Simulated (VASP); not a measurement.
The input files of a VASP run:

**INCAR**
```
# general
SYSTEM  = Sn
PREC    = Accurate
ENCUT   = 400
LREAL   = .FALSE.
LASPH   = .TRUE.

# electronic loop
EDIFF   = 1E-6
NELM    = 100
ALGO    = Normal
LMAXMIX = 4

# smearing
ISMEAR  = 0
SIGMA   = 0.05

# functional
GGA     = PE

# ions
ISIF    = 2

# output
LWAVE   = .FALSE.
LCHARG  = .FALSE.
```

### KPOINTS
```
Regular mesh
0
Gamma
5 5 5
0 0 0
```

POSCAR:
```
Sn
1
    0.0000000000     3.2445000000     3.2445000000
    3.2445000000     0.0000000000     3.2445000000
    3.2445000000     3.2445000000     0.0000000000
Sn
2
Direct
  0.0000000000   0.0000000000   0.0000000000
  0.2500000000   0.2500000000   0.2500000000
```

POTCAR, in this order: Sn_d (PBE.64 set). Program: vasp_std.

**Question.** Translate this PBE calculation to the unnamed code.

**Answer.** One equivalent input (not run):
Unnamed-code input:
```yaml
crystal:
  lattice:
    - [0.0000000, 3.2445000, 3.2445000]
    - [3.2445000, 0.0000000, 3.2445000]
    - [3.2445000, 3.2445000, 0.0000000]
  atoms:
    - { symbol: Sn, position: [0.0000000, 0.0000000, 0.0000000] }
    - { symbol: Sn, position: [0.2500000, 0.2500000, 0.2500000] }
kpoints:
  mp_grid: { grid: [5, 5, 5] }
hamiltonian:
  xc: pbe
  pseudopotentials: { kind: paw }
scf:
  occupations: { method: gaussian, width: 0.05 }
  max_iter: 100
output: { forces: true, stress: true, eigenvalues: true }
```
Limits of the translation: each code has its own PAW files, so the cut-off isn't converted (ENCUT is set for VASP's; basis.ecutwfc is left out, and the unnamed code then takes the one that its files recommend); the unnamed code stops its SCF on the density residual and VASP on the energy change (EDIFF).

The compound is Sn in the diamond structure, grey tin, stable below 13 °C. The cell was not relaxed at this level. The k-mesh is coarse (spacing up to 0.34 per Å, 2π included), so the numbers may not be converged in it.
